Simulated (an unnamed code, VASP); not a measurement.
# Cross-check of Pt (110) between VASP and the unnamed code

Aim: how closely do two programs agree when they are given the same cell, functional and k mesh? The cell is taken from a series of runs on this material, whose earlier steps may have relaxed, scaled, displaced or heated it; both programs get it as it stands.

Calculated with the unnamed code; plane waves, with VASP 6.6.1 beside it; PBE, PBEsol and RPBE.

### 1. Set-up

The cell holds 7 atoms: 7 Pt. Its edges and angles: a = 3.920 Å, b = 2.772 Å, c = 26.316 Å, α = 90.0°, β = 90.0°, γ = 90.0°. Vacuum lies along c.

### 2. VASP: single point, PBE

A single point takes one fixed geometry, so differences don't come from the geometry; what else differs is listed under the comparison.

Lines of VASP's logs that name or quote its potential files are left out.

INCAR

```
SYSTEM = Pt
PREC = Accurate
ENCUT = 400
EDIFF = 1E-06
NELM = 120
ISMEAR = -1
SIGMA = 0.1
LREAL = .FALSE.
ALGO = Normal
GGA = PE
NBANDS = 43
LASPH = .TRUE.
LORBIT = 11
LWAVE = .FALSE.
LCHARG = .FALSE.
ISIF = 2
LDIPOL = .TRUE.
IDIPOL = 3
DIPOL = 0.5 0.5 0.5
LVHAR = .TRUE.
GGA_COMPAT = .FALSE.
NELMDL = -8
KPAR = 2
```

POSCAR

```
Pt
1.0
    3.9200000000      0.0000000000      0.0000000000
    0.0000000000      2.7718585823      0.0000000000
    0.0000000000      0.0000000000     26.3155757468
Pt
7
Direct
    0.0000000000      0.0000000000      0.3420027776
    0.5000000000      0.5000000000      0.3946685184
    0.0000000000      0.0000000000      0.4473342592
    0.5000000000      0.5000000000      0.5000000000
    0.0000000000      0.0000000000      0.5526657408
    0.5000000000      0.5000000000      0.6053314816
    0.0000000000      0.0000000000      0.6579972224
```

KPOINTS

```
Automatic mesh
0
Gamma
11 15 1
0 0 0
```

The projector-augmented-wave data sets are Pt (PBE family, release 64).

Started as:

```sh
> mpirun -np 2 vasp_std
```

Numbers of over 12 decimals in the logs are rounded to 6 here.

The log of the run:

```text
[banner, memory and clock lines left out]
running    2 mpi-ranks, on    1 nodes
 distrk:  each k-point on    1 cores,    2 groups
 distr:  one band on    1 cores,    1 groups

 POSCAR found type information on POSCAR Pt
 POSCAR found :  1 types and       7 ions
 LDA part: xc-table for (Slater+PW92), standard interpolation
 POSCAR, INCAR and KPOINTS ok, starting setup
 FFT: planning ... GRIDC
 FFT: planning ... GRID_SOFT
 FFT: planning ... GRID
 WAVECAR not read
 entering main loop
       N       E                     dE             d eps       ncg     rms          rms(c)
DAV:   1     0.428146530414E+03    0.42815E+03   -0.27298E+04  4136   0.113E+03
DAV:   2    -0.152521013525E+02   -0.44340E+03   -0.41851E+03  5200   0.257E+02
DAV:   3    -0.418573778615E+02   -0.26605E+02   -0.25149E+02  4975   0.593E+01
DAV:   4    -0.428163921440E+02   -0.95901E+00   -0.92618E+00  5290   0.107E+01
DAV:   5    -0.428479660368E+02   -0.31574E-01   -0.30818E-01  5226   0.180E+00
DAV:   6    -0.428491983336E+02   -0.12323E-02   -0.12265E-02  5707   0.328E-01
DAV:   7    -0.428492360165E+02   -0.37683E-04   -0.37660E-04  5215   0.494E-02
DAV:   8    -0.428492383088E+02   -0.22923E-05   -0.22920E-05  4555   0.915E-03    0.294E+01
DAV:   9    -0.434824840410E+02   -0.63325E+00   -0.18656E+01  4629   0.260E+01    0.272E+01
DAV:  10    -0.460383482394E+02   -0.25559E+01   -0.29519E+01  4761   0.428E+01    0.206E+01
DAV:  11    -0.435146342819E+02    0.25237E+01   -0.25903E+01  4755   0.281E+01    0.148E+01
DAV:  12    -0.404946251724E+02    0.30200E+01   -0.73158E+00  4476   0.199E+01    0.505E+00
DAV:  13    -0.403328902924E+02    0.16173E+00   -0.27506E+00  4611   0.106E+01    0.438E+00
DAV:  14    -0.402361667566E+02    0.96724E-01   -0.77188E-01  4419   0.600E+00    0.277E+00
[...]
DAV:  24    -0.401979752808E+02   -0.35588E-04   -0.33043E-06  3196   0.886E-03    0.938E-03
DAV:  25    -0.401979897526E+02   -0.14472E-04   -0.21361E-06  3044   0.775E-03    0.207E-03
DAV:  26    -0.401979983813E+02   -0.86288E-05   -0.39741E-07  2776   0.218E-03    0.157E-03
DAV:  27    -0.401980034318E+02   -0.50504E-05   -0.36564E-07  2767   0.239E-03    0.222E-03
DAV:  28    -0.401980051539E+02   -0.17221E-05   -0.17029E-07  2773   0.180E-03    0.113E-03
DAV:  29    -0.401980064258E+02   -0.12719E-05   -0.11223E-07  2711   0.106E-03    0.479E-04
DAV:  30    -0.401980082956E+02   -0.18698E-05   -0.64218E-08  2607   0.893E-04    0.813E-04
DAV:  31    -0.401980087427E+02   -0.44708E-06   -0.16552E-08  2557   0.508E-04
   1 F= -.40198009E+02 E0= -.39987211E+02  d E =-.421595E+00
```

OUTCAR, selected parts (step 2):

```text
ion  position               nearest neighbor table
   1  0.000  0.000  0.342-   2 2.77   2 2.77   2 2.77   2 2.77   3 2.77
   2  0.500  0.500  0.395-   3 2.77   3 2.77   3 2.77   3 2.77   1 2.77   1 2.77   1 2.77   1 2.77
                             4 2.77
   3  0.000  0.000  0.447-   2 2.77   2 2.77   2 2.77   2 2.77   4 2.77   4 2.77   4 2.77   4 2.77
                             1 2.77   5 2.77
   4  0.500  0.500  0.500-   3 2.77   5 2.77   3 2.77   5 2.77   3 2.77   5 2.77   3 2.77   5 2.77
                             2 2.77   6 2.77
   5  0.000  0.000  0.553-   6 2.77   6 2.77   6 2.77   6 2.77   4 2.77   4 2.77   4 2.77   4 2.77
                             7 2.77   3 2.77
   6  0.500  0.500  0.605-   5 2.77   5 2.77   5 2.77   5 2.77   7 2.77   7 2.77   7 2.77   7 2.77
                             4 2.77
   7  0.000  0.000  0.658-   6 2.77   6 2.77   6 2.77   6 2.77   5 2.77

  LATTYP: Found a simple orthorhombic cell.
 ALAT       =     2.7718585823
 B/A-ratio  =     1.4142135623
 C/A-ratio  =     9.4938377863

 Subroutine GETGRP returns: Found  8 space group operations
 (whereof  8 operations were pure point group operations)

The static configuration has the point symmetry D_2h.

 Found     48 irreducible k-points:

   k-points           NKPTS =     48   k-points in BZ     NKDIM =     48   number of bands    NBANDS=     43

   dimension x,y,z NGX =    28 NGY =   18 NGZ =  180
   dimension x,y,z NGXF=    56 NGYF=   36 NGZF=  360

   ENCUT  =  400.0 eV  29.40 Ry    5.42 a.u.   6.39  4.52 42.91*2*pi/ulx,y,z

   NELECT =      70.0000    total number of electrons

 k-points in reciprocal lattice and weights: Automatic mesh
   0.00000000  0.00000000  0.00000000       0.006
   0.09090909  0.00000000  0.00000000       0.012
   0.18181818  0.00000000  0.00000000       0.012
   0.27272727  0.00000000  0.00000000       0.012
   0.36363636  0.00000000  0.00000000       0.012
   0.45454545  0.00000000  0.00000000       0.012
   0.00000000  0.06666667  0.00000000       0.012
   0.09090909  0.06666667  0.00000000       0.024
   0.18181818  0.06666667  0.00000000       0.024
[...]
0.36363636  0.46666667  0.00000000       0.024
   0.45454545  0.46666667  0.00000000       0.024

 dipolmoment           0.000000      0.000000     -0.000000 electrons x Angstroem

 average (electrostatic) potential at core
       1 -72.4784       2 -73.2478       3 -73.4509       4 -73.3160       5 -73.4509
       6 -73.2478       7 -72.4784

 E-fermi :   0.8024

 k-point     1 :       0.0000    0.0000    0.0000
  band No.  band energies     occupation
    ...
     32       0.0820      1.99851
     33       0.3176      1.98443
     34       0.3417      1.98024
     35       0.6926      1.49976
     36       0.7401      1.30204
     37       0.9882      0.26994
     38       0.9897      0.26639
     39       1.2508      0.02232
     40       2.6398      0.00000
     41       3.9212      0.00000
    ...

 k-point     2 :       0.0909    0.0000    0.0000
  band No.  band energies     occupation
    ...
     32       0.1049      1.99813
     33       0.1734      1.99630
     34       0.5408      1.86379
     35       0.5695      1.82246
     36       0.6946      1.49212
     37       0.9909      0.26374
     38       1.0300      0.18631
     39       1.1769      0.04617
     40       2.6355      0.00000
     41       3.3622      0.00000
    ...

 k-point     3 :       0.1818    0.0000    0.0000
  band No.  band energies     occupation
    ...
     32       0.0559      1.99886
     33       0.1567      1.99687
     34       0.2690      1.99040
     35       0.6482      1.64767
     36       0.7543      1.23611
     37       1.0022      0.23891
     38       1.0068      0.22938
     39       1.0654      0.13445
     40       2.1467      0.00000
     41       2.7221      0.00000
    ...

  Total        0.9571299     -1.2991162      2.4027511     -0.0000000      0.0000000      0.0000000
  in kB        5.3630449     -7.2792823     13.4632327     -0.0000000      0.0000000      0.0000000
  external PRESSURE =       3.8489984 kB  Pullay stress =       0.0000000 kB

  energy-cutoff  :      400.00
  volume of cell :      285.94
      direct lattice vectors                 reciprocal lattice vectors
     3.920000000  0.000000000  0.000000000     0.255102041  0.000000000  0.000000000
     0.000000000  2.771858582  0.000000000     0.000000000  0.360768766  0.000000000
     0.000000000  0.000000000 26.315575747     0.000000000  0.000000000  0.038000309

 POSITION                                       TOTAL-FORCE (eV/Angst)
 -----------------------------------------------------------------------------------
      0.00000      0.00000      9.00000        -0.000000      0.000000      0.476584
      1.96000      1.38593     10.38593         0.000000     -0.000000     -1.155631
      0.00000      0.00000     11.77186         0.000000      0.000000     -0.019386
      1.96000      1.38593     13.15779         0.000000      0.000000      0.000000
      0.00000      0.00000     14.54372         0.000000      0.000000      0.019386
      1.96000      1.38593     15.92965         0.000000      0.000000      1.155631
      0.00000      0.00000     17.31558         0.000000      0.000000     -0.476584
 -----------------------------------------------------------------------------------
    total drift:                               -0.000000      0.000000      0.000000

  FREE ENERGIE OF THE ION-ELECTRON SYSTEM (eV)
  ---------------------------------------------------
  free  energy   TOTEN  =       -40.1980087427 eV

  energy  without entropy=      -39.7764140480  energy(sigma->0) =      -39.98721140

 vacuum level on the upper side and lower side of the slab         6.048         6.048

 total charge
# of ion       s       p       d       tot
------------------------------------------
    1        0.608   0.354   8.071   9.034
    2        0.632   0.572   8.008   9.212
    3        0.638   0.612   8.028   9.278
    4        0.639   0.606   8.060   9.305
    5        0.638   0.612   8.028   9.278
    6        0.632   0.572   8.008   9.212
    7        0.608   0.354   8.071   9.034
--------------------------------------------------
tot          4.394   3.683  56.274  64.352

[... 3 further parts left out ...]
```

### 3. The unnamed code: single point, PBE

The unnamed code runs on its default PAW (the set named soft_2) files.

The same cell, functional, mesh and smearing now go to the unnamed code, which takes its cutoff from its data sets.

input.yaml

```yaml
crystal:
  lattice:
    - [3.92, 0.0, 0.0]
    - [0.0, 2.7718585823, 0.0]
    - [0.0, 0.0, 26.3155757468]
  atoms:
    - { symbol: Pt, position: [0.0, 0.0, 0.3420027776] }
    - { symbol: Pt, position: [0.5, 0.5, 0.3946685184] }
    - { symbol: Pt, position: [0.0, 0.0, 0.4473342592] }
    - { symbol: Pt, position: [0.5, 0.5, 0.5] }
    - { symbol: Pt, position: [0.0, 0.0, 0.5526657408] }
    - { symbol: Pt, position: [0.5, 0.5, 0.6053314816] }
    - { symbol: Pt, position: [0.0, 0.0, 0.6579972224] }
kpoints:
  mp_grid: { grid: [11, 15, 1] }
hamiltonian:
  xc: pbe
scf:
  occupations: { method: fermi_dirac, width: 0.1 }
  convergence: { dr2_threshold: 1.0e-09 }
efield:
  axis: 3
  dipole_correction: true
  ramp_position: 0.97
  ramp_width: 0.06
output:
  write_potential: true
  write_density: true
  volumetric_format: npy
  elf: true
```

Started as:

```sh
> dft run input.yaml --threads 4 --pin off --max-ram 6144MiB --backend cpu --events-out ev --progress --plain --runs-dir out
```

The log of the run:

```text
Engine: dft, aarch64-unknown-linux-gnu
Pseudopotentials: kind: paw
Pseudopotential: Pt, paw, valence charge 18, recommended cutoff 420 eV (normal), Pt.paw
Functional definition: PBE
  parameter kappa = 0.804
  parameter beta = 0.066725
  exchange = pbe_x(kappa = kappa, mu = beta*pi^2/3)
  correlation = pbe_c(beta = beta)
Crystal: 7 atoms, lattice volume = 285.937 Å³
Basis set: ecut = 420 eV, 5587 PW (Γ)
Bands: 76, of which v1, the nominal top of the filled ones, is band 63 counted from 1 (62 counted from 0)
Symmetry: 4 space group operations
k-points: 48 of 165
Non-local potential: Pt, projectors of the file, l = 0: 3, l = 1: 2, l = 2: 2, l = 3: 1
PAW form: soft (Blöchl's): semilocal exchange-correlation on the pseudo side does not see the compensation charge
PAW one-centre angular grid: Pt, 590 points (default); XC on 64 Gauss nodes
Initial density: superposition of atomic densities (neutral atoms: chi_scale 0, normalization atom), corrected by the library's trained network
Initial wavefunctions: pseudopotential atomic-orbital guess
Functional: x = pbe(κ = 0.804, μ = 0.219515), c = pbe(β = 0.066725)
SCF iter   1: F=—  HF=-87658.705835 eV  |F-HF|=—  |Δ(HF+E_count)|=         —  Δρ=1.35e-2  dr2=4.83e0  ethr=1.77e-3  p=0.000 e·Å  D=1.19e-13 V/Å  ΔV_dip=-0.00 eV  dr2_dipole=1.90e-8  V_vac-E_F(+/−)=4.90/4.90 eV  ⟨swp⟩=7.7  Hψ=15555  notcnv=0  defer=63
efield: sawtooth ramp at fractional position 0.9700 (set: `efield.ramp_position`, or a place that a band, a saddle search or an elastic batch's reference lends), width 0.0600; the density the first Hamiltonian is built on has a dipole p = 0.000 e·Å; the dipole correction subtracts the counter field D = 1.19e-13 V/Å, which shifts the + side's vacuum level by -0.00 eV against the − side's; the planar-averaged density in the ramp window peaks in size at 2.5e-6 e/Å³
preconditioner: auto → LDOS  [metal: Δε(μ)=0.003 eV  Ē_g=7.271 eV  σ=0.100 eV  W_gap=0.01  n_scr=62 (ndim 8)  ℏωp=18.4 eV  f_vac=0.572  D(μ)=12.27/eV (n_scr^D=90)  β→1.0]
SCF iter   2: F=—  HF=-87658.601091 eV  |F-HF|=—  |Δ(HF+E_count)|=   1.05e-1  Δρ=5.81e-3  dr2=2.55e-1  ethr=1.77e-3  p=-0.000 e·Å  D=-6.43e-6 V/Å  ΔV_dip=0.00 eV  dr2_dipole=2.81e-9  V_vac-E_F(+/−)=5.20/5.20 eV  ⟨swp⟩=2.4  Hψ=4469  notcnv=0  defer=123
SCF iter   3: F=—  HF=-87658.599356 eV  |F-HF|=—  |Δ(HF+E_count)|=   1.73e-3  Δρ=2.64e-3  dr2=1.14e-1  ethr=2.02e-4  p=0.000 e·Å  D=3.61e-6 V/Å  ΔV_dip=-0.00 eV  dr2_dipole=2.99e-10  V_vac-E_F(+/−)=5.17/5.17 eV  ⟨swp⟩=2.1  Hψ=5497  notcnv=0  defer=129
SCF iter   4: F=—  HF=-87658.589906 eV  |F-HF|=—  |Δ(HF+E_count)|=   9.45e-3  Δρ=7.37e-4  dr2=3.21e-3  ethr=9.06e-5  p=-0.000 e·Å  D=-1.43e-6 V/Å  ΔV_dip=0.00 eV  dr2_dipole=1.20e-10  V_vac-E_F(+/−)=5.24/5.24 eV  ⟨swp⟩=2.0  Hψ=5237  notcnv=0  defer=129
SCF iter   5: F=—  HF=-87658.589555 eV  |F-HF|=—  |Δ(HF+E_count)|=   3.51e-4  Δρ=3.61e-4  dr2=7.14e-4  ethr=2.55e-6  p=-0.000 e·Å  D=-4.23e-7 V/Å  ΔV_dip=0.00 eV  dr2_dipole=3.84e-11  V_vac-E_F(+/−)=5.24/5.24 eV  ⟨swp⟩=2.9  Hψ=6260  notcnv=0  defer=129
SCF iter   6: F=—  HF=-87658.589524 eV  |F-HF|=—  |Δ(HF+E_count)|=   3.12e-5  Δρ=1.77e-4  dr2=1.86e-4  ethr=5.67e-7  p=0.000 e·Å  D=5.64e-9 V/Å  ΔV_dip=-0.00 eV  dr2_dipole=1.39e-11  V_vac-E_F(+/−)=5.24/5.24 eV  ⟨swp⟩=1.6  Hψ=3682  notcnv=0  defer=129
SCF iter   7: F=—  HF=-87658.589528 eV  |F-HF|=—  |Δ(HF+E_count)|=   4.11e-6  Δρ=3.98e-5  dr2=7.86e-6  ethr=1.48e-7  p=0.000 e·Å  D=5.09e-8 V/Å  ΔV_dip=-0.00 eV  dr2_dipole=2.28e-11  V_vac-E_F(+/−)=5.24/5.24 eV  ⟨swp⟩=2.0  Hψ=4879  notcnv=0  defer=129
SCF iter   8: F=—  HF=-87658.589562 eV  |F-HF|=—  |Δ(HF+E_count)|=   3.37e-5  Δρ=1.40e-5  dr2=1.90e-6  ethr=6.23e-9  p=0.000 e·Å  D=1.96e-8 V/Å  ΔV_dip=-0.00 eV  dr2_dipole=1.74e-12  V_vac-E_F(+/−)=5.24/5.24 eV  ⟨swp⟩=2.4  Hψ=5951  notcnv=0  defer=127
SCF iter   9: F=—  HF=-87658.589562 eV  |F-HF|=—  |Δ(HF+E_count)|=   1.55e-7  Δρ=3.47e-6  dr2=1.00e-7  ethr=1.51e-9  p=0.000 e·Å  D=2.61e-8 V/Å  ΔV_dip=-0.00 eV  dr2_dipole=1.02e-12  V_vac-E_F(+/−)=5.24/5.24 eV  ⟨swp⟩=2.2  Hψ=5606  notcnv=0  defer=127
SCF iter  10: F=—  HF=-87658.589562 eV  |F-HF|=—  |Δ(HF+E_count)|=   1.77e-8  Δρ=1.49e-6  dr2=1.03e-8  ethr=7.96e-11  p=0.000 e·Å  D=1.03e-8 V/Å  ΔV_dip=-0.00 eV  dr2_dipole=1.95e-13  V_vac-E_F(+/−)=5.24/5.24 eV  ⟨swp⟩=2.6  Hψ=6027  notcnv=0  defer=127
SCF iter  11: F=—  HF=-87658.589562 eV  |F-HF|=—  |Δ(HF+E_count)|=   6.39e-9  Δρ=6.04e-7  dr2=2.69e-9  ethr=8.15e-12  p=0.000 e·Å  D=5.53e-9 V/Å  ΔV_dip=-0.00 eV  dr2_dipole=2.00e-14  V_vac-E_F(+/−)=5.24/5.24 eV  ⟨swp⟩=2.0  Hψ=5188  notcnv=0  defer=127
SCF iter  12: F=-87658.589562 eV  HF=-87658.589562 eV  |F-HF|=4.95e-10  |Δ(HF+E_count)|=  7.28e-10  Δρ=2.94e-7  dr2=6.11e-10  ethr=1.00e-12  p=0.000 e·Å  D=1.37e-9 V/Å  ΔV_dip=-0.00 eV  dr2_dipole=2.55e-15  V_vac-E_F(+/−)=5.24/5.24 eV  ⟨swp⟩=12.9  Hψ=10582  notcnv=0
SCF 1 converged in 12 iterations: F = -87658.589562 eV  dr2 = 6.11e-10
  greatest PAW one-centre occupation: 1.000 electrons in one spin orbital (limit 2), on the Pt atom at site 4 (counted from 0), in its partial waves of l = 0
WARN: The output density's exchange-correlation potential varies sharply where the density is thin. Do not read a vacuum level from v_tot or v_xc, or from such a field of the output density. On a cell that repeats whose density bears no net charge and no dipole along the vacuum's axis use v_es (v_loc + v_h of the components); under efield.dipole_correction with no amplitude use v_es + v_field, which holds any externa [...]
SCF converged after 12 iterations
Free energy (F): -87658.589562 eV
Harris-Foulkes:  -87658.589562 eV  (|F-HF|=4.95e-10)
Internal energy: -87658.169958 eV  (E = F + TS)
E sigma→0 (E₀):  -87658.379760 eV
Entropy (-TS):   -0.419605 eV (-59.944 meV/atom)
Fermi energy:    5.289527 eV
Dipole field:    D = 0.000000 V/Å  (p = 0.000000 e·Å, saw-weighted, corrected)
Work function:   Φ+ = 5.2437 eV   Φ− = 5.2437 eV
Levels:          The Fermi level and band energies are counted from a zero that moves with the ramp; work functions are not
--- Per-component energies (eV) ---
  E_band       = -3139.054654
  E_kinetic    = 4460.959423
  E_local      = -242411.727816  (includes V_loc(G=0)·N_el)
  E_nonlocal   = 1401.578075
  E_hartree    = 118772.737580
  E_xc         = -1828.758046
  E_vxc        = -2114.598767  (∫ρ·V_xc dr)
  E_paw        = -66178.874276  (= ΣΔE_a)
  E_vpaw       = -2020.740458  (= ΣTr[D̂ρ^β])
  E_aug_tail   = 0.001381  (compensation charges beyond the density's cutoff)
  E_efield     = 0.000000  (sawtooth field / dipole correction)
  E_vefield    = 0.000000  (∫n·V_field dr)
  E_ewald      = 98125.913721
  E_smearing   = -0.419605  (= −TS)
  E_closure    = 0.000000  (closes the sum)
  Σ components = -87658.589562   (vs F -87658.589562, Δ=0.00e0)
--- Band table (eV; the first three rows and the last of 48) ---
  k-point 0: bands = [... 59 lower, 4.5624, 4.8024, 4.8308, 5.1769, 5.2266, 5.4722, 5.4817, 5.7425, ... 9 higher]
  k-point 1: bands = [... 59 lower, 4.4960, 4.8259, 4.9577, 4.9763, 5.1084, 5.4844, 5.5315, 5.6402, ... 9 higher]
  k-point 2: bands = [... 59 lower, 4.2985, 4.8395, 4.8489, 4.8922, 4.9223, 5.4258, 5.6759, 5.7482, ... 9 higher]
  k-point 47: bands = [... 59 lower, 5.3235, 5.3340, 5.5218, 5.5578, 6.0250, 6.6619, 8.2323, 8.8195, ... 9 higher]
```

The job ended after 87 s (4 threads of Arm Neoverse N1, shared host; peak memory 1.4 GiB).

### 4. Differences

Known differences besides the potentials themselves: the data sets hold 126 valence electrons in the unnamed code (on its default PAW (the set named soft_2) files) and 70 in VASP; the cutoff is 420 eV in the unnamed code and 400 eV in VASP. Total energies have different zeros and are not compared.

Compared:

```tsv
quantity	unnamed code	VASP	difference
work function, lower of the two faces (eV)	5.24	5.25	0.00
work function, higher of the two faces (eV)	5.24	5.25	0.00
```

Where the cell holds vacuum, a pressure given here is an average over it and none of the material.

[end of part 1 of 2]

[Lines on the potential files, build, host, timing and source positions are cut from VASP's logs without a mark.]

[Logs are printed without paths, hosts, clocks, repeated set-up lines and the standing remarks that a program may print on its own settings, such as how far it seeks lower states.]

[Hosts, paths, dates, database ids (printed as entryN), source tags and the programs' standing remarks are cut or masked in the printed files.]

[VASP runs that did not converge can be left out without a line of their own.]
